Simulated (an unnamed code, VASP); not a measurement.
# AsP: VASP beside the unnamed code

Aim: how closely do two programs agree when they are given the same cell, functional and k mesh? The cell is taken from a series of runs on this material, whose earlier steps may have relaxed, scaled, displaced or heated it; both programs get it as it stands. Other levels of theory on this material are compared in a session of their own.

Calculated with the unnamed code; plane waves, with VASP 6.6.1 beside it; PBE, spin-orbit coupling.

## Step 1: Starting point

The cell holds 4 atoms: 2 P and 2 As. Cell: a = 3.440 Å, b = 3.440 Å, c = 34.200 Å, α = 90.0°, β = 90.0°, γ = 120.0°. Vacuum lies along c.

## Step 2: unnamed code: single point, PBE, spin-orbit coupling

The unnamed code runs on its PAW fully relativistic soft_1 files.

A single point takes one fixed geometry, so differences don't come from the geometry; what else differs is listed under the comparison.

Input file input.yaml:

```yaml
crystal:
  lattice:
    - [3.4395743765, 0.0, 0.0]
    - [-1.7197871883, 2.9787587883, 0.0]
    - [0.0, 0.0, 34.2]
  atoms:
    - { symbol: P, position: [0.3333333333, 0.6666666667, 0.4578477812] }
    - { symbol: As, position: [0.6666666667, 0.3333333333, 0.4192466198] }
    - { symbol: P, position: [0.0, 0.0, 0.5807533802] }
    - { symbol: As, position: [0.6666666667, 0.3333333333, 0.5422745579] }
  periodic: [true, true, false]
kpoints:
  mp_grid: { grid: [6, 6, 1] }
  band_path:
    path:
      - [0.0, 0.0, 0.0]
      - [0.5, 0.0, 0.0]
      - [0.3333333333, 0.3333333333, 0.0]
      - [0.0666666667, 0.0666666667, 0.0]
      - [0.35, 0.0, 0.0]
      - [0.25, 0.0, 0.0]
    npoints: 1
hamiltonian:
  xc: pbe
  pseudopotentials: { kind: paw_fr, paw: { folder: soft_1 } }
scf:
  occupations: { method: fermi_dirac, width: 0.02 }
  n_extra_bands: 10
magnetization:
  noncollinear: true
  spin_orbit: true
output:
  eigenvalues: true
  forces: true
  stress: true
```

Launch:

```console
$ dft run input.yaml --threads 4 --pin off --max-ram 17510MiB --backend cpu --events-out ev --progress --plain --runs-dir out
```

Numbers of over 12 decimals in the logs are rounded to 6 here.

The log of the run:

```text
scf.n_extra_bands = 10 over 40 filled bands (N_el = 40.0): the run solves 50 bands
Engine: dft, aarch64-unknown-linux-gnu
Pseudopotentials: kind: paw_fr
Pseudopotential: P, paw, valence charge 5, recommended cutoff 420 eV (normal), soft_1/P.paw
Pseudopotential: As, paw, valence charge 15, recommended cutoff 420 eV (normal), soft_1/As.paw
Functional definition: PBE
  parameter kappa = 0.804
  parameter beta = 0.066725
  exchange = pbe_x(kappa = kappa, mu = beta*pi^2/3)
  correlation = pbe_c(beta = beta)
non-collinear run that drives no moment, with spin-orbit: no starting moment large enough to seed its density (crystal.atoms[].spin), no starting occupations that ask for one, no magnetisation constraint and no magnetic field, so the semilocal B_xc is pinned to zero
Crystal: 4 atoms, lattice volume = 350.402 Å³
Basis set: ecut = 420 eV, 6823 PW (Γ), exchange–correlation on 48×48×480 points (8 copies of the dense FFT grid, shifted against one another)
Bands: 50, of which v1, the nominal top of the filled ones, is band 40 counted from 1 (39 counted from 0)
Symmetry: 6 space group operations + 6 with time reversal
Magnetic group: BNS 156.50 (UNI 1280), of the structure as read, at distance tolerance 7.0e-5 Å
k-points: 7 of 36 (time reversal used)
Projection manifold: j_resolved (fully-relativistic pseudo-atomic orbitals)
Non-local potential: P, projectors of the file, resolved by j, l = 0: 2, l = 1: 4, l = 2: 2
Non-local potential: As, projectors of the file, resolved by j, l = 0: 2, l = 1: 4, l = 2: 6, l = 3: 2
PAW form: soft (Blöchl's): semilocal exchange-correlation on the pseudo side does not see the compensation charge
PAW one-centre angular grid: P, 110 points (default); XC on 64 Gauss nodes
PAW one-centre angular grid: As, 590 points (default); XC on 96 Gauss nodes
Initial density: superposition of atomic densities (neutral atoms: chi_scale 0, normalization atom)
Initial wavefunctions: pseudopotential atomic-orbital guess
Functional: x = pbe(κ = 0.804, μ = 0.219515), c = pbe(β = 0.066725)
SCF iter   1: F=—  HF=-11223.772329 eV  |F-HF|=—  |Δ(HF+E_count)|=         —  Δρ=1.66e-2  dr2=1.35e0  dr2_m=0.00e0 (ungated)  ethr=3.10e-3  |M|=0.00e0 ∫|m|=0.00e0 μB  |m|>n=0.0e0 m-floor=0.0e0 τ_xc=0.0e0  β_m=0.30  ⟨swp⟩=12.6  Hψ=2233  notcnv=0
preconditioner: auto → Resta (q_TF=auto, 1.900 Å⁻¹)  ε∞=2.0  [insulator: Δε(μ)=0.804 eV  Ē_g=8.901 eV  σ=0.020 eV  W_gap=1.00  n_scr=20 (ndim 8)  ℏωp=8.9 eV  f_vac=0.716  D(μ)=0.00/eV (n_scr^D=0)  ε∞_Penn≈2.0  vacuum switching on, ρ_ref=5.7e-3 e/Å³]
spin=Noncollinear: Resta preconditioning applied to the charge; magnetization (m_x, m_y, m_z) channels mix plain (no charge-response kernel on spin).
SCF iter   2: F=—  HF=-11223.665057 eV  |F-HF|=—  |Δ(HF+E_count)|=   1.07e-1  Δρ=1.14e-2  dr2=7.01e-1  dr2_m=0.00e0 (ungated)  ethr=3.10e-3  |M|=0.00e0 ∫|m|=0.00e0 μB  |m|>n=0.0e0 m-floor=0.0e0 τ_xc=0.0e0  β_m=0.33  ⟨swp⟩=3.3  Hψ=501  notcnv=0  defer=36
SCF iter   3: F=—  HF=-11223.617855 eV  |F-HF|=—  |Δ(HF+E_count)|=   4.72e-2  Δρ=8.20e-3  dr2=3.44e-1  dr2_m=0.00e0 (ungated)  ethr=1.75e-3  |M|=0.00e0 ∫|m|=0.00e0 μB  |m|>n=0.0e0 m-floor=0.0e0 τ_xc=0.0e0  β_m=0.29  ⟨swp⟩=3.3  Hψ=709  notcnv=0  defer=30
SCF iter   4: F=—  HF=-11223.575778 eV  |F-HF|=—  |Δ(HF+E_count)|=   4.21e-2  Δρ=2.43e-3  dr2=1.69e-2  dr2_m=0.00e0 (ungated)  ethr=8.61e-4  |M|=0.00e0 ∫|m|=0.00e0 μB  |m|>n=0.0e0 m-floor=0.0e0 τ_xc=0.0e0  β_m=0.43  ⟨swp⟩=2.4  Hψ=491  notcnv=0  defer=32
SCF iter   5: F=—  HF=-11223.577211 eV  |F-HF|=—  |Δ(HF+E_count)|=   1.43e-3  Δρ=6.71e-4  dr2=3.52e-3  dr2_m=0.00e0 (ungated)  ethr=4.22e-5  |M|=0.00e0 ∫|m|=0.00e0 μB  |m|>n=0.0e0 m-floor=0.0e0 τ_xc=0.0e0  β_m=0.43  ⟨swp⟩=3.9  Hψ=684  notcnv=0  defer=32
SCF iter   6: F=—  HF=-11223.577094 eV  |F-HF|=—  |Δ(HF+E_count)|=   1.17e-4  Δρ=3.39e-4  dr2=6.41e-4  dr2_m=0.00e0 (ungated)  ethr=8.81e-6  |M|=0.00e0 ∫|m|=0.00e0 μB  |m|>n=0.0e0 m-floor=0.0e0 τ_xc=0.0e0  β_m=0.51  ⟨swp⟩=3.1  Hψ=574  notcnv=0  defer=32
SCF iter   7: F=—  HF=-11223.577188 eV  |F-HF|=—  |Δ(HF+E_count)|=   9.42e-5  Δρ=1.14e-4  dr2=1.21e-4  dr2_m=0.00e0 (ungated)  ethr=1.60e-6  |M|=0.00e0 ∫|m|=0.00e0 μB  |m|>n=0.0e0 m-floor=0.0e0 τ_xc=0.0e0  β_m=0.62  ⟨swp⟩=2.7  Hψ=481  notcnv=0  defer=32
SCF iter   8: F=—  HF=-11223.577194 eV  |F-HF|=—  |Δ(HF+E_count)|=   5.66e-6  Δρ=3.34e-5  dr2=2.80e-6  dr2_m=0.00e0 (ungated)  ethr=3.02e-7  |M|=0.00e0 ∫|m|=0.00e0 μB  |m|>n=0.0e0 m-floor=0.0e0 τ_xc=0.0e0  β_m=0.68  ⟨swp⟩=2.6  Hψ=443  notcnv=0  defer=32
SCF iter   9: F=—  HF=-11223.577180 eV  |F-HF|=—  |Δ(HF+E_count)|=   1.36e-5  Δρ=9.56e-6  dr2=2.52e-7  dr2_m=0.00e0 (ungated)  ethr=7.00e-9  |M|=0.00e0 ∫|m|=0.00e0 μB  |m|>n=0.0e0 m-floor=0.0e0 τ_xc=0.0e0  β_m=0.84  ⟨swp⟩=3.7  Hψ=760  notcnv=0  defer=32
SCF iter  10: F=-11223.577181 eV  HF=-11223.577181 eV  |F-HF|=1.11e-7  |Δ(HF+E_count)|=   3.87e-7  Δρ=2.81e-6  dr2=5.58e-8  dr2_m=0.00e0 (ungated)  ethr=2.50e-10  |M|=0.00e0 ∫|m|=0.00e0 μB  |m|>n=0.0e0 m-floor=0.0e0 τ_xc=0.0e0  ⟨swp⟩=21.1  Hψ=2312  notcnv=0
SCF 1 converged in 10 iterations: F = -11223.577181 eV  dr2 = 5.58e-8
  greatest PAW one-centre occupation: 0.999 electrons in one spin orbital (limit 2), on the As atom at site 3 (counted from 0), in its partial waves of l = 2
NSCF: frozen V_eff on 6 k-points
SCF converged after 10 iterations
Magnetization: |M| = 0.0000 μB,  M = (+0.0000, +0.0000, +0.0000) μB
Absolute magnetization: 0.0000 μB (∫|m|)
  site 0: m = (+0.0000, +0.0000, +0.0000) μB, |m| = 0.0000 μB  (R = 0.98 Å)
  site 1: m = (+0.0000, +0.0000, +0.0000) μB, |m| = 0.0000 μB  (R = 0.98 Å)
  site 2: m = (+0.0000, +0.0000, +0.0000) μB, |m| = 0.0000 μB  (R = 0.98 Å)
  site 3: m = (+0.0000, +0.0000, +0.0000) μB, |m| = 0.0000 μB  (R = 0.98 Å)
Free energy (F): -11223.577181 eV
Harris-Foulkes:  -11223.577181 eV  (|F-HF|=1.11e-7)
Internal energy: -11223.577181 eV  (E = F + TS)
E sigma→0 (E₀):  -11223.577181 eV
Entropy (-TS):   -0.000000 eV (-0.000 meV/atom)
Fermi energy:    -4.656333 eV
--- Per-component energies (eV) ---
  E_band       = -1034.927763
  E_kinetic    = 327.800039
  E_local      = -89236.005709  (includes V_loc(G=0)·N_el)
  E_nonlocal   = -719.229454
  E_hartree    = 44550.096638
  E_xc         = -284.377466
  E_vxc        = -266.448567  (∫ρ·V_xc dr)
  E_paw        = -5144.369722  (= ΣΔE_a)
  E_vpaw       = -241.220696  (= ΣTr[D̂ρ^β])
  E_aug_tail   = -0.000012  (compensation charges beyond the density's cutoff)
  E_ewald      = 39282.508506
  E_smearing   = -0.000000  (= −TS)
  E_closure    = -0.000000  (closes the sum)
  Σ components = -11223.577181   (vs F -11223.577181, Δ=0.00e0)
--- Forces (eV/Å), atoms counted from 1 ---
  atom   1  P     -0.00000000     0.00000000    -0.09953947
  atom   2  As    -0.00000000    -0.00000000    -0.06612927
  atom   3  P      0.00000000    -0.00000000     0.05749469
  atom   4  As     0.00000000     0.00000000     0.10818845
  max |Σ_I F_I| component: 1.44e-5 eV/Å
--- 2D stress c σ (N/m, compression-positive) ---
        2.081464       0.000000       0.000000
        0.000000       2.081464       0.000000
        0.000000       0.000000       0.000000
  P = ½ c Tr σ = 2.0815 N/m
--- Band table (eV; the first three rows and the last of 7) ---
  k-point 0: bands = [... 36 lower, -5.4994, -5.4994, -4.9965, -4.9965, -3.1631, -3.1631, -2.4716 (-2.4716°), -2.4716 (-2.4716°), ... 6 higher]
  k-point 1: bands = [... 36 lower, -6.2868, -6.2846, -5.0021, -4.9655, -3.3797, -3.3526, -2.8448, -2.8159, ... 6 higher]
  k-point 2: bands = [... 36 lower, -6.7348, -6.6968, -6.0631, -6.0108, -4.3484, -4.3111, -3.3609, -3.3224, ... 6 higher]
  k-point 6: bands = [... 36 lower, -7.4578, -7.3954, -7.2114, -7.2089, -4.0743, -4.0190, -3.4533, -3.3903, ... 6 higher]
  ° read free of the cell's end (the report's vacuum.weakly_bound_levels)
```

Run time: 18 s. Hardware: 4 threads of Arm Neoverse V1, shared host; peak memory 1.6 GiB.

The column dr2 measures how far the density is from self-consistency, as an energy; F and HF (Harris–Foulkes) agree once it is small.

## Step 3: VASP: single point, PBE, spin-orbit coupling

The same cell, functional, mesh and smearing now go to VASP, with its own data sets.

Lines of VASP's logs that name or quote its potential files are left out.

Input file INCAR:

```
SYSTEM = AsP
PREC = Accurate
ENCUT = 400
EDIFF = 1E-06
NELM = 200
ISMEAR = -1
SIGMA = 0.02
LREAL = .FALSE.
ALGO = Normal
GGA = PE
LNONCOLLINEAR = .TRUE.
MAGMOM = 0 0 0 0 0 0 0 0 0 0 0 0
NBANDS = 32
GGA_COMPAT = .FALSE.
LASPH = .TRUE.
LSORBIT = .TRUE.
LORBIT = 11
LWAVE = .FALSE.
LCHARG = .FALSE.
ISIF = 2
LDIPOL = .TRUE.
IDIPOL = 3
DIPOL = 0.5 0.5 0.5
LVHAR = .TRUE.
EFERMI = MIDGAP
NELMDL = -8
KPAR = 2
```

Input file POSCAR:

```
AsP
1.0
    3.4395743765      0.0000000000      0.0000000000
   -1.7197871883      2.9787587883      0.0000000000
    0.0000000000      0.0000000000     34.2000000000
P As
2 2
Direct
    0.3333333333      0.6666666667      0.4578477812
    1.0000000000      0.0000000000      0.5807533802
    0.6666666666      0.3333333334      0.4192466198
    0.6666666666      0.3333333334      0.5422745579
```

Input file KPOINTS:

```
Automatic mesh
0
Gamma
6 6 1
0 0 0
```

PAW data sets: P and As (PBE family, release 64).

Launch:

```console
$ mpirun -np 2 vasp_ncl
```

The log of the run:

```text
[banner, memory and clock lines left out]
running    2 mpi-ranks, on    1 nodes
 distrk:  each k-point on    1 cores,    2 groups
 distr:  one band on    1 cores,    1 groups

 POSCAR found type information on POSCAR P As
 POSCAR found :  2 types and       4 ions
 LDA part: xc-table for (Slater+PW92), standard interpolation
 POSCAR, INCAR and KPOINTS ok, starting setup
 FFT: planning ... GRIDC
 FFT: planning ... GRID_SOFT
 FFT: planning ... GRID
 WAVECAR not read
 entering main loop
       N       E                     dE             d eps       ncg     rms          rms(c)
DAV:   1     0.129294751522E+03    0.12929E+03   -0.52875E+03   648   0.705E+02
DAV:   2    -0.205822201856E+01   -0.13135E+03   -0.12205E+03   984   0.150E+02
DAV:   3    -0.194764827934E+02   -0.17418E+02   -0.17304E+02   840   0.611E+01
DAV:   4    -0.199781407018E+02   -0.50166E+00   -0.49905E+00   872   0.130E+01
DAV:   5    -0.199903836049E+02   -0.12243E-01   -0.12181E-01   888   0.195E+00
DAV:   6    -0.199908475969E+02   -0.46399E-03   -0.46383E-03   880   0.392E-01
DAV:   7    -0.199908663447E+02   -0.18748E-04   -0.18748E-04   856   0.716E-02
DAV:   8    -0.199908676234E+02   -0.12787E-05   -0.12786E-05   832   0.176E-02    0.700E+00
DAV:   9    -0.198269124207E+02    0.16396E+00   -0.28507E-01   792   0.454E+00    0.436E+00
DAV:  10    -0.197966343668E+02    0.30278E-01   -0.29083E-01   728   0.356E+00    0.776E-01
DAV:  11    -0.197856612625E+02    0.10973E-01   -0.75294E-02   736   0.206E+00    0.272E-01
DAV:  12    -0.197857349613E+02   -0.73699E-04   -0.11732E-02   824   0.579E-01    0.181E-01
DAV:  13    -0.197855593065E+02    0.17565E-03   -0.14358E-03   776   0.221E-01    0.763E-02
DAV:  14    -0.197856117038E+02   -0.52397E-04   -0.37857E-04   800   0.105E-01    0.475E-02
[...]
DAV:  18    -0.197857061322E+02   -0.43602E-04   -0.11550E-05   696   0.134E-02    0.550E-03
DAV:  19    -0.197857334520E+02   -0.27320E-04   -0.26914E-06   696   0.570E-03    0.484E-03
DAV:  20    -0.197857480732E+02   -0.14621E-04   -0.61477E-07   624   0.293E-03    0.251E-03
DAV:  21    -0.197857654499E+02   -0.17377E-04   -0.15236E-06   632   0.357E-03    0.132E-03
DAV:  22    -0.197857708836E+02   -0.54337E-05   -0.15114E-07   592   0.165E-03    0.877E-04
DAV:  23    -0.197857780902E+02   -0.72066E-05   -0.18922E-07   568   0.152E-03    0.526E-04
DAV:  24    -0.197857810296E+02   -0.29394E-05   -0.70967E-08   552   0.831E-04    0.496E-04
DAV:  25    -0.197857818256E+02   -0.79596E-06   -0.11486E-08   424   0.529E-04
   1 F= -.19785782E+02 E0= -.19785782E+02  d E =-.226821E-07  mag=    -0.0000     0.0000     0.0000
```

Parts of OUTCAR (step 3):

```text
ion  position               nearest neighbor table
   1  0.333  0.667  0.458-   3 2.38   3 2.38   3 2.38
   2  0.000  0.000  0.581-   4 2.38   4 2.38   4 2.38
   3  0.667  0.333  0.419-   1 2.38   1 2.38   1 2.38
   4  0.667  0.333  0.542-   2 2.38   2 2.38   2 2.38

  LATTYP: Found a hexagonal cell.
 ALAT       =     3.4395743765
 C/A-ratio  =     9.9430907015

 Subroutine GETGRP returns: Found  6 space group operations
 (whereof  6 operations were pure point group operations)

The static configuration has the point symmetry C_3v.

 Found     10 irreducible k-points:

   k-points           NKPTS =     10   k-points in BZ     NKDIM =     10   number of bands    NBANDS=     32

   dimension x,y,z NGX =    24 NGY =   24 NGZ =  224
   dimension x,y,z NGXF=    48 NGYF=   48 NGZF=  448

   ENCUT  =  400.0 eV  29.40 Ry    5.42 a.u.   5.61  5.61 55.77*2*pi/ulx,y,z

   NELECT =      20.0000    total number of electrons

 k-points in reciprocal lattice and weights: Automatic mesh
   0.00000000  0.00000000  0.00000000       0.028
   0.16666667  0.00000000  0.00000000       0.083
  -0.16666667  0.00000000  0.00000000       0.083
   0.33333333 -0.00000000  0.00000000       0.083
  -0.33333333  0.00000000  0.00000000       0.083
   0.50000000  0.00000000  0.00000000       0.083
   0.16666667  0.16666667  0.00000000       0.167
   0.33333333  0.16666667  0.00000000       0.167
  -0.33333333 -0.16666667  0.00000000       0.167
   0.33333333  0.33333333  0.00000000       0.056

 dipolmoment           0.000000      0.000000      0.052114 electrons x Angstroem

 average (electrostatic) potential at core
       1 -91.6459       2 -91.1609       3 -57.6797       4 -57.2680

 E-fermi :  -2.2054

 k-point     1 :       0.0000    0.0000    0.0000
  band No.  band energies     occupation
    ...
     16      -3.2062      1.00000
     17      -3.0594      1.00000
     18      -3.0594      1.00000
     19      -2.5476      1.00000
     20      -2.5476      1.00000
     21      -0.7010      0.00000
     22      -0.7010      0.00000
     23      -0.0249      0.00000
     24      -0.0249      0.00000
     25       0.1213      0.00000
    ...

 k-point     2 :       0.1667    0.0000    0.0000
  band No.  band energies     occupation
    ...
     16      -4.2363      1.00000
     17      -3.8464      1.00000
     18      -3.8443      1.00000
     19      -2.5545      1.00000
     20      -2.5180      1.00000
     21      -0.9230      0.00000
     22      -0.8957      0.00000
     23      -0.4000      0.00000
     24      -0.3706      0.00000
     25       0.8868      0.00000
    ...

 k-point     3 :      -0.1667    0.0000    0.0000
  band No.  band energies     occupation
    ...
     16      -4.2363      1.00000
     17      -3.8464      1.00000
     18      -3.8443      1.00000
     19      -2.5545      1.00000
     20      -2.5180      1.00000
     21      -0.9230      0.00000
     22      -0.8957      0.00000
     23      -0.4000      0.00000
     24      -0.3706      0.00000
     25       0.8868      0.00000
    ...

  Total        1.3779299      1.3779299      0.7161425     -0.0000000      0.0000000     -0.0000000
  in kB        6.3004498      6.3004498      3.2744918     -0.0000000      0.0000000     -0.0000000
  external PRESSURE =       5.2917972 kB  Pullay stress =       0.0000000 kB

  energy-cutoff  :      400.00
  volume of cell :      350.40
      direct lattice vectors                 reciprocal lattice vectors
     3.439574376  0.000000000  0.000000000     0.290733646  0.167855149  0.000000000
    -1.719787188  2.978758788  0.000000000     0.000000000  0.335710298  0.000000000
     0.000000000  0.000000000 34.200000000     0.000000000  0.000000000  0.029239766

 POSITION                                       TOTAL-FORCE (eV/Angst)
 -----------------------------------------------------------------------------------
     -0.00000      1.98584     15.65839         0.000000     -0.000000     -0.073768
      0.00000      0.00000     19.86177        -0.000000     -0.000000      0.086010
      1.71979      0.99292     14.33823        -0.000000      0.000000     -0.094669
      1.71979      0.99292     18.54579        -0.000000     -0.000000      0.082427
 -----------------------------------------------------------------------------------
    total drift:                                0.000000     -0.000000     -0.000483

  FREE ENERGIE OF THE ION-ELECTRON SYSTEM (eV)
  ---------------------------------------------------
  free  energy   TOTEN  =       -19.7857818256 eV

  energy  without entropy=      -19.7857818029  energy(sigma->0) =      -19.78578181

 vacuum level on the upper side and lower side of the slab         2.907         1.987

 Spin-Orbit-Coupling matrix elements
 Ion:    1  E_soc:     -0.0009333
 Ion:    2  E_soc:     -0.0009236
 Ion:    3  E_soc:     -0.0231701
 Ion:    4  E_soc:     -0.0230487

 total charge
# of ion       s       p       d       tot
------------------------------------------
    1        1.112   1.329   0.000   2.440
    2        1.108   1.336   0.000   2.444
    3        1.286   1.398   0.056   2.740
    4        1.288   1.395   0.060   2.742
--------------------------------------------------
tot          4.793   5.457   0.116  10.366

 magnetization (x)
# of ion       s       p       d       tot
------------------------------------------
    1        0.000   0.000   0.000   0.000
    2        0.000   0.000   0.000   0.000
    3        0.000   0.000   0.000   0.000
    4        0.000  -0.000   0.000  -0.000
--------------------------------------------------
tot          0.000   0.000   0.000   0.000

 magnetization (y)
# of ion       s       p       d       tot
------------------------------------------
    1        0.000   0.000   0.000   0.000
    2        0.000   0.000   0.000   0.000
    3        0.000   0.000   0.000   0.000
    4        0.000   0.000   0.000   0.000
--------------------------------------------------
tot          0.000   0.000   0.000   0.000

 magnetization (z)
# of ion       s       p       d       tot
------------------------------------------
    1       -0.000  -0.000   0.000  -0.000
    2        0.000   0.000   0.000   0.000
    3       -0.000   0.000   0.000   0.000
    4       -0.000   0.000   0.000  -0.000
--------------------------------------------------
tot         -0.000  -0.000   0.000  -0.000

[... 3 further parts left out ...]
```

## Step 4: Differences

Known differences besides the potentials themselves: spin-orbit coupling enters by fully relativistic files in the unnamed code and inside the spheres in VASP; the unnamed code cuts the interaction across the vacuum, VASP repeats the sheet with a dipole correction (LDIPOL); the data sets hold 40 valence electrons in the unnamed code (on its PAW fully relativistic soft_1 files) and 20 in VASP; the cutoff is 420 eV in the unnamed code and 400 eV in VASP. Total energies have different zeros and are not compared.

The two programs side by side:

```
              quantity  unnamed  VASP  difference
gap on the k mesh (eV)   0.617  0.624      -0.007
```

Forces (eV/Å; atoms numbered as in POSCAR):

| atom | unnamed code x, y, z | VASP x, y, z |
| --- | --- | --- |
| P1 | 0.000, 0.000, -0.100 | 0.000, 0.000, -0.074 |
| P2 | 0.000, 0.000, 0.057 | 0.000, 0.000, 0.086 |
| As3 | 0.000, 0.000, -0.066 | 0.000, 0.000, -0.095 |
| As4 | 0.000, 0.000, 0.108 | 0.000, 0.000, 0.082 |

The forces differ by 16 meV/Å r.m.s., which is 32.1 % of the r.m.s. force of 0.049 eV/Å (both taken over all components). A gap on the mesh is an upper bound, since the band edges may lie between its points. Where the cell holds vacuum, a pressure given here is an average over it and none of the material.

## Step 5: Outcome

```json
{
 "r.m.s. force difference (single point, PBE, spin-orbit coupling)": "16 meV/Å"
}
```

**Reading.** The r.m.s. force difference is 16 meV/Å (single point, PBE, spin-orbit coupling), beyond the 12 meV/Å picked in this series as the mark of a large difference. The data sets hold unlike numbers of valence electrons (40 in the unnamed code and 20 in VASP), so part of the differences may come from the potentials. What causes the difference of the single point, PBE, spin-orbit coupling pair stays open here. 7 further pairs of this series are not shown here. Such differences can come from data sets, numerical settings and the points named under the comparisons, not from the functional's error against experiment.

[Lines on the potential files, build, host, timing and source positions are cut from VASP's logs without a mark.]

[Logs are printed without paths, hosts, clocks, repeated set-up lines and the standing remarks that a program may print on its own settings, such as how far it seeks lower states.]

[Hosts, paths, dates, database ids (printed as entryN), source tags and the programs' standing remarks are cut or masked in the printed files.]

[VASP runs that did not converge can be left out without a line of their own.]
